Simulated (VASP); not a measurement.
# LuP (F-43m) in VASP: single point with LDA

Aim: the single point of LuP with LDA.

All numbers are computed with VASP 6.6.1; they aren't measurements. Logs are shortened: lines on timing, memory, paths and dates and some standing lists are left out, and cuts for length are marked.

## Step 1: The structure

The structure is cubic, space group F-43m (No. 216). Conventional cell: a = 6.859 Å, b = 6.859 Å, c = 6.859 Å, α = 90.00°, β = 90.00°, γ = 90.00°. Lu (site symmetry -43m) has 4 P at 2.97 Å as nearest neighbours. Around P (site symmetry -43m) lie 4 Lu at 2.97 Å.

The cell was built by a generator and needn't be a form met in nature.

## Step 2: Single point, LDA

Input file INCAR:

```
PREC = Accurate
ENCUT = 520
EDIFF = 1E-6
ISMEAR = 0
SIGMA = 0.1
LREAL = F
LASPH = T
NELM = 100
ALGO = Normal
ISIF = 2
LWAVE = F
LCHARG = F
GGA = CA
NBANDS = 22
```

Input file KPOINTS:

```
regular mesh
0
Gamma
  4 4 4
```

Input file POSCAR:

```
LuP
1.0
    0.0000000000      3.4294600000      3.4294600000
    3.4294600000      0.0000000000      3.4294600000
    3.4294600000      3.4294600000      0.0000000000
Lu P
1 1
Direct
    0.0000000000      0.0000000000      0.0000000000
    0.7500000000      0.7500000000      0.7500000000
```

Potentials or basis: VASP PAW PBE potentials, release 64 (Lu, P).

On the command line:

```console
> cat potpaw_PBE.64/Lu/POTCAR potpaw_PBE.64/P/POTCAR > POTCAR
> mpirun -np 1 vasp_std > vasp.out
```

OUTCAR:

```text
PREC = Accurate
   ENCUT = 520
   EDIFF = 1E-6
   ISMEAR = 0
   LREAL = F
   LASPH = T
   NELM = 100
   ISIF = 2
   GGA = CA

 ion  position               nearest neighbor table
   1  0.000  0.000  0.000-   2 2.97   2 2.97   2 2.97   2 2.97
   2  0.750  0.750  0.750-   1 2.97   1 2.97   1 2.97   1 2.97

  LATTYP: Found a face centered cubic cell.
 ALAT       =     6.8589200000

  Lattice vectors:

 A1 = (   0.0000000000,   3.4294600000,   3.4294600000)
 A2 = (   3.4294600000,   0.0000000000,   3.4294600000)
 A3 = (   3.4294600000,   3.4294600000,   0.0000000000)

Analysis of symmetry for initial positions (statically):
=====================================================================
 Subroutine PRICEL returns:
 Original cell was already a primitive cell.

 Routine SETGRP: Setting up the symmetry group for a
 face centered cubic supercell.

 Subroutine GETGRP returns: Found 24 space group operations
 (whereof 24 operations were pure point group operations)
 out of a pool of 48 trial point group operations.

The static configuration has the point symmetry T_d .

Analysis of symmetry for dynamics (positions and initial velocities):
=====================================================================
 Subroutine PRICEL returns:
 Original cell was already a primitive cell.

 Routine SETGRP: Setting up the symmetry group for a
 face centered cubic supercell.

 Subroutine GETGRP returns: Found 24 space group operations
 (whereof 24 operations were pure point group operations)
 out of a pool of 48 trial point group operations.

The dynamic configuration has the point symmetry T_d .

 Subroutine INISYM returns: Found 24 space group operations
 (whereof 24 operations are pure point group operations),
 and found     1 'primitive' translations

----------------------------------------------------------------------------------------

                                     Primitive cell

  volume of cell :      80.6691

  direct lattice vectors                    reciprocal lattice vectors
     0.000000000  3.429460000  3.429460000    -0.145795548  0.145795548  0.145795548
     3.429460000  0.000000000  3.429460000     0.145795548 -0.145795548  0.145795548
     3.429460000  3.429460000  0.000000000     0.145795548  0.145795548 -0.145795548

  length of vectors
     4.849988844  4.849988844  4.849988844     0.252525297  0.252525297  0.252525297

  position of ions in fractional coordinates (direct lattice)
     0.000000000  0.000000000  0.000000000
     0.750000000  0.750000000  0.750000000

  ion indices of the primitive-cell ions
   primitive index   ion index
                 1           1
                 2           2

----------------------------------------------------------------------------------------

 KPOINTS: regular mesh

Automatic generation of k-mesh.
 Grid dimensions read from file:
 generate k-points for:    4    4    4

 Generating k-lattice:

  Cartesian coordinates                     Fractional coordinates (reciprocal lattice)
    -0.036448887  0.036448887  0.036448887     0.250000000  0.000000000  0.000000000
     0.036448887 -0.036448887  0.036448887     0.000000000  0.250000000  0.000000000
     0.036448887  0.036448887 -0.036448887     0.000000000  0.000000000  0.250000000

  Length of vectors
     0.063131324  0.063131324  0.063131324

  Shift w.r.t. Gamma in fractional coordinates (k-lattice)
     0.000000000  0.000000000  0.000000000

 Subroutine IBZKPT returns following result:
 ===========================================

 Found      8 irreducible k-points:

 Following reciprocal coordinates:
            Coordinates               Weight
  0.000000  0.000000  0.000000      1.000000
  0.250000  0.000000  0.000000      8.000000
  0.500000  0.000000  0.000000      4.000000
  0.250000  0.250000  0.000000      6.000000
  0.500000  0.250000  0.000000     24.000000
 -0.250000  0.250000  0.000000     12.000000
  0.500000  0.500000  0.000000      3.000000
 -0.250000  0.500000  0.250000      6.000000
   k-points           NKPTS =      8   k-points in BZ     NKDIM =      8   number of bands    NBANDS=     22
   number of dos      NEDOS =    301   number of ions     NIONS =      2
   total plane-waves  NPLWV =  46656
   dimension x,y,z NGX =    36 NGY =   36 NGZ =   36
   dimension x,y,z NGXF=    72 NGYF=   72 NGZF=   72
   ions per type =               1   1
   NGX,Y,Z   is equivalent  to a cutoff of  12.34, 12.34, 12.34 a.u.
   NGXF,Y,Z  is equivalent  to a cutoff of  24.68, 24.68, 24.68 a.u.
 SYSTEM =  unknown system
   PREC   = accura    normal or accurate (medium, high low for compatibility)
   ISTART =      0    job   : 0-new  1-cont  2-samecut
   ICHARG =      2    charge: 1-file 2-atom 10-const
   ISPIN  =      1    spin polarized calculation?
   LNONCOLLINEAR =      F non collinear calculations
   LSORBIT =      F    spin-orbit coupling
   LASPH  =      T    aspherical Exc in radial PAW
   ENCUT  =  520.0 eV  38.22 Ry    6.18 a.u.   9.02  9.02  9.02*2*pi/ulx,y,z
   NELM   =    100;   NELMIN=  2; NELMDL= -5     # of ELM steps
   EDIFF  = 0.1E-05   stopping-criterion for ELM
   LREAL  =      F    real-space projection
   EDIFFG = 0.1E-04   stopping-criterion for IOM
   NSW    =      0    number of steps for IOM
   IBRION =     -1    ionic relax: 0-MD 1-quasi-New 2-CG
   NFREE  =      0    steps in history (QN), initial steepest desc. (CG)
   ISIF   =      2    stress and relaxation
   ISYM   =      2    0-nonsym 1-usesym 2-fastsym
   POTIM  = 0.5000    time-step for ionic-motion
   TEBEG  =    0.0;   TEEND  =   0.0 temperature during run
   PSTRESS=    0.0 pullay stress
   NELECT =      30.0000    total number of electrons
   NUPDOWN=      -1.0000    fix difference up-down
   EMIN   =  10.00;   EMAX   =-10.00  energy-range for DOS
   EFERMI =   0.00;   METHOD = LEGACY
   ISMEAR =     0;   SIGMA  =   0.10  broadening in eV -4-tet -1-fermi 0-gaus
   EFERMI_NEDOS =   21; number of points for ismear=-14 and -15
   IALGO  =     38    algorithm
   IMIX   =      4    mixing-type and parameters
     AMIX     =   0.40;   BMIX     =  1.00
     AMIX_MAG =   1.60;   BMIX_MAG =  1.00
  volume/ion in A,a.u.               =      40.33       272.19
  Fermi-wavevector in a.u.,A,eV,Ry     =   1.177279  2.224735 18.857492  1.385987
  Thomas-Fermi vector in A             =   2.313629
   LORBIT       =      0    0 simple, 1 ext, 2 COOP (PROOUT), +10 PAW based schemes
   GGA     = CA    functional components
   LHFCALC =     F    Hartree Fock is set to
   AEXX    =    0.0000 exact exchange contribution
   IVDW    =     0    specifies the selected vdW correction
   LEPSILON=     F    determine dielectric tensor
   LRPA    =     F    only Hartree local field effects (RPA)
 non-spin polarized calculation
 Gauss-broadening in eV      SIGMA  =   0.10
  energy-cutoff  :      520.00
  volume of cell :       80.67
 maximum number of plane-waves:      2200
   NGX = 17   NGY = 17   NGZ = 17

 number of electron      30.0000012 magnetization

 Free energy of the ion-electron system (eV)
  ---------------------------------------------------
  ext. energy  EPLUGINS =         0.00000000
  ---------------------------------------------------
  free energy    TOTEN  =       -11.81128507 eV

  energy without entropy =      -11.81128507  energy(sigma->0) =      -11.81128507

 E-fermi :  -0.1559     XC(G=0):  -8.1431

 val. band max:       -0.6066067066   @ k =   0.5000   0.5000   0.0000
 cond. band min:       1.0182265334   @ k =   0.0000   0.0000   0.0000
 fundamental gap:      1.6248332399
 Fermi energy:        -0.1558542687

 k-point     1 :       0.0000    0.0000    0.0000
  band No.  band energies     occupation
      1     -56.5482      2.00000
      2     -27.3167      2.00000
      3     -27.3167      2.00000
      4     -27.3167      2.00000
      5      -8.6767      2.00000
      6      -5.4905      2.00000
      7      -5.4905      2.00000
      8      -5.4905      2.00000
      9      -5.4758      2.00000
     10      -5.4758      2.00000
     11      -5.4758      2.00000
     12      -5.4590      2.00000
     13      -0.9378      2.00000
     14      -0.9378      2.00000
     15      -0.9378      2.00000
     16       1.0182      0.00000
     17       2.5955      0.00000
     18       2.5955      0.00000
     19       5.3249      0.00000
     20       5.3249      0.00000
     21       5.3249      0.00000
     22       6.5011      0.00000

 k-point     2 :       0.2500    0.0000    0.0000
  band No.  band energies     occupation
      1     -56.5482      2.00000
      2     -27.3223      2.00000
      3     -27.3176      2.00000
      4     -27.3176      2.00000
      5      -8.4670      2.00000
      6      -5.4892      2.00000
      7      -5.4888      2.00000
      8      -5.4888      2.00000
      9      -5.4788      2.00000
     10      -5.4788      2.00000
     11      -5.4757      2.00000
     12      -5.4612      2.00000
     13      -1.8181      2.00000
     14      -0.8402      2.00000
     15      -0.8402      2.00000
     16       2.5029      0.00000
     17       2.5029      0.00000
     18       2.5359      0.00000
     19       3.6670      0.00000
     20       4.8475      0.00000
     21       4.8475      0.00000
     22       5.8863      0.00000

 k-point     3 :       0.5000    0.0000    0.0000
  band No.  band energies     occupation
      1     -56.5481      2.00000
      2     -27.3279      2.00000
      3     -27.3185      2.00000
      4     -27.3185      2.00000
      5      -8.2402      2.00000
      6      -5.4878      2.00000
      7      -5.4878      2.00000
      8      -5.4847      2.00000
      9      -5.4811      2.00000
     10      -5.4811      2.00000
     11      -5.4755      2.00000
     12      -5.4698      2.00000
     13      -2.2697      2.00000
     14      -0.7674      2.00000
     15      -0.7674      2.00000
     16       2.2743      0.00000
     17       2.8218      0.00000
     18       2.8218      0.00000
     19       3.4971      0.00000
     20       3.8874      0.00000
     21       3.8874      0.00000
     22       6.8763      0.00000

 k-point     4 :       0.2500    0.2500    0.0000
  band No.  band energies     occupation
      1     -56.5481      2.00000
      2     -27.3224      2.00000
      3     -27.3188      2.00000
      4     -27.3188      2.00000
      5      -8.3968      2.00000
      6      -5.4886      2.00000
      7      -5.4883      2.00000
      8      -5.4883      2.00000
      9      -5.4790      2.00000
     10      -5.4785      2.00000
     11      -5.4785      2.00000
     12      -5.4620      2.00000
     13      -1.9555      2.00000
     14      -0.7992      2.00000
     15      -0.7992      2.00000
     16       1.7351      0.00000
     17       2.9287      0.00000
     18       3.1725      0.00000
     19       3.7817      0.00000
     20       4.2891      0.00000
     21       4.2891      0.00000
     22       6.1200      0.00000

 k-point     5 :       0.5000    0.2500    0.0000
  band No.  band energies     occupation
      1     -56.5481      2.00000
      2     -27.3264      2.00000
      3     -27.3212      2.00000
      4     -27.3197      2.00000
      5      -8.1697      2.00000
      6      -5.4877      2.00000
      7      -5.4868      2.00000
      8      -5.4851      2.00000
      9      -5.4816      2.00000
     10      -5.4806      2.00000
     11      -5.4786      2.00000
     12      -5.4708      2.00000
     13      -2.1372      2.00000
     14      -1.0714      2.00000
     15      -0.6894      2.00000
     16       1.6581      0.00000
     17       2.4138      0.00000
     18       2.9464      0.00000
     19       3.8280      0.00000
     20       4.0140      0.00000
     21       4.7860      0.00000
     22       6.5295      0.00000

 k-point     6 :      -0.2500    0.2500    0.0000
  band No.  band energies     occupation
      1     -56.5481      2.00000
      2     -27.3250      2.00000
      3     -27.3214      2.00000
      4     -27.3185      2.00000
      5      -8.2457      2.00000
      6      -5.4889      2.00000
      7      -5.4871      2.00000
      8      -5.4856      2.00000
      9      -5.4815      2.00000
     10      -5.4799      2.00000
     11      -5.4776      2.00000
     12      -5.4675      2.00000
     13      -2.0077      2.00000
     14      -1.1787      2.00000
     15      -0.7181      2.00000
     16       2.2357      0.00000
     17       2.3278      0.00000
     18       2.8336      0.00000
     19       3.9445      0.00000
     20       4.1312      0.00000
     21       4.6289      0.00000
     22       6.1774      0.00000

 k-point     7 :       0.5000    0.5000    0.0000
  band No.  band energies     occupation
      1     -56.5481      2.00000
      2     -27.3280      2.00000
      3     -27.3209      2.00000
      4     -27.3209      2.00000
      5      -8.0937      2.00000
      6      -5.4859      2.00000
      7      -5.4859      2.00000
      8      -5.4821      2.00000
      9      -5.4819      2.00000
     10      -5.4816      2.00000
     11      -5.4816      2.00000
     12      -5.4755      2.00000
     13      -2.3877      2.00000
     14      -0.6066      2.00000
     15      -0.6066      2.00000
     16       1.1911      0.00000
     17       1.9759      0.00000
     18       3.3321      0.00000
     19       3.4126      0.00000
     20       3.4126      0.00000
     21       6.0873      0.00000
     22       6.2979      0.00000

 k-point     8 :      -0.2500    0.5000    0.2500
  band No.  band energies     occupation
      1     -56.5481      2.00000
      2     -27.3256      2.00000
      3     -27.3232      2.00000
      4     -27.3209      2.00000
      5      -8.0939      2.00000
      6      -5.4867      2.00000
      7      -5.4864      2.00000
      8      -5.4855      2.00000
      9      -5.4823      2.00000
     10      -5.4810      2.00000
     11      -5.4774      2.00000
     12      -5.4756      2.00000
     13      -1.9350      2.00000
     14      -1.4116      2.00000
     15      -0.6757      2.00000
     16       1.2914      0.00000
     17       2.4041      0.00000
     18       2.9571      0.00000
     19       3.5723      0.00000
     20       4.2486      0.00000
     21       5.6818      0.00000
     22       6.6892      0.00000

------------------------ aborting loop because EDIFF is reached ----------------------------------------

  FORCE on cell =-STRESS in cart. coord.  units (eV):
  Direction    XX          YY          ZZ          XY          YZ          ZX
  --------------------------------------------------------------------------------------
  -------------------------------------------------------------------------------------
  Total       -6.0347809     -6.0347809     -6.0347809      0.0000000      0.0000000      0.0000000
  in kB     -119.8574050   -119.8574050   -119.8574050      0.0000000      0.0000000      0.0000000
  external PRESSURE =    -119.8574050 kB  Pullay stress =       0.0000000 kB

 VOLUME and BASIS-vectors are now :
 -----------------------------------------------------------------------------
  energy-cutoff  :      520.00
  volume of cell :       80.67
      direct lattice vectors                 reciprocal lattice vectors
     0.000000000  3.429460000  3.429460000    -0.145795548  0.145795548  0.145795548
     3.429460000  0.000000000  3.429460000     0.145795548 -0.145795548  0.145795548
     3.429460000  3.429460000  0.000000000     0.145795548  0.145795548 -0.145795548

 POSITION                                       TOTAL-FORCE (eV/Angst)
 -----------------------------------------------------------------------------------
      0.00000      0.00000      0.00000         0.000000     -0.000000      0.000000
      5.14419      5.14419      5.14419        -0.000000      0.000000     -0.000000
 -----------------------------------------------------------------------------------
    total drift:                               -0.000000     -0.000000     -0.000000

  FREE ENERGIE OF THE ION-ELECTRON SYSTEM (eV)
  ---------------------------------------------------
  free  energy   TOTEN  =       -11.8112850732 eV

  energy  without entropy=      -11.8112850732  energy(sigma->0) =      -11.81128507
```

Wall time 28 s (1 thread of Intel Xeon Platinum 8488C (Sapphire Rapids), shared host); peak memory 0.18 GiB.

What came out:

```yaml
Free_energy: -11.8113 eV
Pressure: -12.0 GPa
Band_gap_on_the_k_mesh: 1.62 eV, indirect (least direct gap 1.80 eV)
```

Caveat: the PAW data sets were made with another functional, which shifts forces and pressure a little; spin-orbit coupling is left out, which moves the levels of the heavy elements. A k mesh can miss the band edges.
